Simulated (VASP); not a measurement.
```
MgSe
1.0
    0.00000     2.79667     2.76693
    2.65500     0.00000     2.76693
    2.65500     2.79667     0.00000
Mg Se
1 1
Direct
  0.00000   0.00000   0.00000
  0.49361   0.50639   0.50639
```

The base run (VASP): PBE GGA, plane waves, VASP's PBE PAW potentials (set 64). Numerical set-up: 400 eV cut-off, 8×8×8 Γ-centred mesh, Gaussian smearing of 0.050 eV, potentials Mg Se.

One setting is varied; ΔE counts from the most expensive setting. The base run took about 10 core-seconds. Times come from single runs on busy shared machines, so they are rough: good to a factor of about 2.

Pressures at a finite cut-off, here 400 eV, hold a Pulay part, which wasn't tested here.

| setting | cost over the base run | electronic steps | ΔE (meV/atom) | pressure (GPa) |
|---|---|---|---|---|
| KPOINTS 4×4×4 Γ-centred mesh | about 1/3 | 12 | 34.6 | 1.65 |
| KPOINTS 5×5×5 Γ-centred mesh | about 1/2 | 12 | 9.1 | 1.35 |
| KPOINTS 6×6×6 Γ-centred mesh | within a factor of 2 | 12 | 2.6 | 1.27 |
| KPOINTS 7×7×7 Γ-centred mesh | within a factor of 2 | 12 | 0.8 | 1.25 |
| base run | reference | 12 | 0.3 | 1.24 |
| KPOINTS 9×9×9 Γ-centred mesh | within a factor of 2 | 12 | 0.1 | 1.24 |
| KPOINTS 10×10×10 Γ-centred mesh | within a factor of 2 | 12 | 0.0 | 1.24 |
| KPOINTS 14×14×14 Γ-centred mesh | about 4 times | 12 | 0.0 | 1.24 |

Left out are runs that failed, have no time on record or changed the cell.

The compound is MgSe in the rock salt structure. The cell was not relaxed at this level, it is distorted from the ideal structure.
